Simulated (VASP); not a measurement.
# AlPCl2 in VASP: notebook, part 2 of 2

VASP 6.6.1.

## 6. Relaxation of the atoms, PBE+D3(BJ) (biaxial strain +0.020, atoms relaxed)

The input, INCAR:

```
SYSTEM = AlPCl2
  PREC = Accurate
  ENCUT = 520
  EDIFF = 1E-6
  ISMEAR = 0
  SIGMA = 0.02
  LREAL = .FALSE.
  LASPH = .TRUE.
  NELM = 100
  ALGO = Normal
  ISIF = 2
  LWAVE = .FALSE.
  LCHARG = .FALSE.
  LDIPOL = .TRUE.
  IDIPOL = 3
  DIPOL = 0.5 0.5 0.472
  GGA = PE
  IVDW = 12
  IBRION = 2
  NSW = 60
  EDIFFG = -0.01
```

The input, KPOINTS:

```
regular mesh
0
G
  9 9 1
  0 0 0
```

The input, POSCAR:

```
AlPCl2
1.0
    4.0084769492      0.0000000000      0.0000000000
   -2.0042384746      3.4714428685      0.0000000000
    0.0000000000      0.0000000000     33.9600000000
Al P Cl
1 1 2
Direct
    0.3333333333      0.6666666667      0.4832835651
    0.6666666667      0.3333333333      0.4606817159
    0.3333333333      0.6666666667      0.5450496190
    0.6666666667      0.3333333333      0.3996776795
```

Potentials or basis: VASP PAW PBE potentials, release 64 (Al, P, Cl).

The run is started by

```
cat potpaw_PBE.64/Al/POTCAR potpaw_PBE.64/P/POTCAR potpaw_PBE.64/Cl/POTCAR > POTCAR
mpirun -np 1 vasp_std > vasp.out
```

OUTCAR:

```text
SYSTEM = AlPCl2
   PREC = Accurate
   ENCUT = 520
   EDIFF = 1E-6
   ISMEAR = 0
   LREAL = .FALSE.
   LASPH = .TRUE.
   NELM = 100
   ISIF = 2
   GGA = PE
   IVDW = 12
   IBRION = 2
   NSW = 60
   EDIFFG = -0.01
 IVDW          = 12

 ion  position               nearest neighbor table
   1  0.333  0.667  0.483-   3 2.10   2 2.44   2 2.44   2 2.44
   2  0.667  0.333  0.461-   4 2.07   1 2.44   1 2.44   1 2.44
   3  0.333  0.667  0.545-   1 2.10
   4  0.667  0.333  0.400-   2 2.07

  LATTYP: Found a hexagonal cell.
 ALAT       =     4.0084769492
 C/A-ratio  =     8.4720457247

  Lattice vectors:

 A1 = (   4.0084769492,   0.0000000000,   0.0000000000)
 A2 = (  -2.0042384746,   3.4714428685,   0.0000000000)
[... 408 lines left out ...]
      5      -7.8705      2.00000
      6      -7.5040      2.00000
      7      -7.5040      2.00000
      8      -6.0454      2.00000
      9      -6.0454      2.00000
     10      -4.8617      2.00000
     11      -4.8617      2.00000
     12      -2.9646      0.00000
     13      -1.6625      0.00000
     14       0.0031      0.00000
[... 187 lines left out ...]
      4     -10.0395      2.00000
      5      -9.2509      2.00000
      6      -8.8946      2.00000
      7      -8.0783      2.00000
      8      -7.1730      2.00000
      9      -6.6080      2.00000
     10      -6.6066      2.00000
     11      -6.0887      2.00000
     12      -1.4174      0.00000
     13       0.8246      0.00000
     14       0.9215      0.00000
     15       1.2267      0.00000

------------------------ aborting loop because EDIFF is reached ----------------------------------------

 vacuum level on the upper side and lower side of the slab       (xc-potential included)         0.506        -0.710

 Edisp (eV)   -0.64240

 E8    (eV) :    -0.2584

  FORCE on cell =-STRESS in cart. coord.  units (eV):
  Direction    XX          YY          ZZ          XY          YZ          ZX
  --------------------------------------------------------------------------------------
  -------------------------------------------------------------------------------------
  Total      -1.09081    -1.09081    -0.03947     0.00000     0.00000     0.00000
  in kB      -3.69829    -3.69829    -0.13383     0.00000     0.00000     0.00000
  external pressure =       -2.51 kB  Pullay stress =        0.00 kB
[... 19 lines left out ...]
  FREE ENERGIE OF THE ION-ELECTRON SYSTEM (eV)
  ---------------------------------------------------
  free  energy   TOTEN  =       -16.7646224609 eV

  energy  without entropy=      -16.7646224609  energy(sigma->0) =      -16.76462246

 reached required accuracy - stopping structural energy minimisation

 vacuum level on the upper side and lower side of the slab         2.275         1.041
```

OSZICAR:

```text
N       E                     dE             d eps       ncg     rms          rms(c)
DAV:   1     0.194751731202E+03    0.19475E+03   -0.65496E+03   360   0.985E+02
DAV:   2     0.212714953640E+02   -0.17348E+03   -0.16869E+03   612   0.170E+02
DAV:   3    -0.153481287739E+02   -0.36620E+02   -0.36418E+02   423   0.982E+01
DAV:   4    -0.165260332447E+02   -0.11779E+01   -0.11740E+01   507   0.226E+01
[... 54 lines left out ...]
       N       E                     dE             d eps       ncg     rms          rms(c)
DAV:   1    -0.161221932923E+02    0.21907E-03   -0.64150E-03   360   0.493E-01    0.644E-02
DAV:   2    -0.161222193228E+02   -0.26030E-04   -0.28886E-04   500   0.128E-01    0.206E-02
DAV:   3    -0.161222181679E+02    0.11549E-05   -0.47201E-06   486   0.187E-02    0.151E-02
DAV:   4    -0.161222180622E+02    0.10575E-06   -0.24025E-06   352   0.102E-02
   6 F= -.16764622E+02 E0= -.16764622E+02  d E =-.128808E-02
```

CONTCAR:

```text
AlPCl2
   1.00000000000000
     4.0084769492000003    0.0000000000000000    0.0000000000000000
    -2.0042384746000002    3.4714428685000001    0.0000000000000000
     0.0000000000000000    0.0000000000000000   33.9600000000000009
  Al              P               Cl
     1     1     2
Direct
     0.3333333332999970    0.6666666667000030    0.4828376475230787
     0.6666666667000030    0.3333333332999970    0.4611121552404499
     0.3333333332999970    0.6666666667000030    0.5446129760340377
     0.6666666667000030    0.3333333332999970    0.4001298007024363

  0.00000000E+00  0.00000000E+00  0.00000000E+00
  0.00000000E+00  0.00000000E+00  0.00000000E+00
  0.00000000E+00  0.00000000E+00  0.00000000E+00
  0.00000000E+00  0.00000000E+00  0.00000000E+00
```

It took 3.4 min on 1 thread of AMD EPYC 9R45 (Zen 5), shared host; peak memory 0.59 GiB.

Results:

- Free energy: -16.7646 eV
- Energy gained by relaxing: 0.7 meV/atom
- Ionic steps: 6
- Largest force after relaxing: 0.009 eV/Å
- Band gap on the k mesh: 1.90 eV, direct
- Dispersion energy per atom: -0.161 eV

Forces on the atoms (eV/Å):
```
Al   0.000  0.000  0.007
P    0.000  0.000 -0.009
Cl   0.000  0.000 -0.002
Cl   0.000  0.000  0.005
```

Step by step:
```tsv
step	energy change (eV)	largest force (eV/Å)	pressure (GPa)
1	0.0000	0.1637	-0.32
2	-0.0014	0.1233	-0.32
3	-0.0015	0.1625	-0.32
4	-0.0025	0.0812	-0.29
5	-0.0028	0.0217	-0.26
6	-0.0028	0.0093	-0.25
```

Final structure:
```cif
data_structure
_symmetry_space_group_name_H-M 'P 1'
_symmetry_Int_Tables_number 1
_cell_length_a 4.0085
_cell_length_b 4.0085
_cell_length_c 33.9600
_cell_angle_alpha 90.000
_cell_angle_beta 90.000
_cell_angle_gamma 120.000
_cell_volume 472.56
loop_
_atom_site_label
_atom_site_type_symbol
_atom_site_fract_x
_atom_site_fract_y
_atom_site_fract_z
_atom_site_occupancy
Al1 Al 0.33333 0.66667 0.48284 1
P1 P 0.66667 0.33333 0.46111 1
Cl1 Cl 0.33333 0.66667 0.54461 1
Cl2 Cl 0.66667 0.33333 0.40013 1
```

## 7. Overview

```csv
task,cell,gap on the mesh (eV),largest force (eV/Å)
single point,as given,1.90,0.10
single point,"biaxial strain -0.040, atoms relaxed",1.64,0.10
relaxation of the atoms,"atoms relaxed from: biaxial strain -0.040, atoms relaxed",1.65,0.01
single point,"biaxial strain +0.020, atoms relaxed",1.90,0.09
relaxation of the atoms,"atoms relaxed from: biaxial strain +0.020, atoms relaxed",1.90,0.01
```

Alike in all rows: level PBE+D3(BJ); potentials or basis VASP PAW PBE potentials, release 64 (Al, P, Cl); no spin polarisation; k mesh 9 × 9 × 1; cutoff (eV) 520; smearing gaussian 0.02 eV.

Total energies depend on the potentials used, so only differences within one code and one set of settings carry meaning.
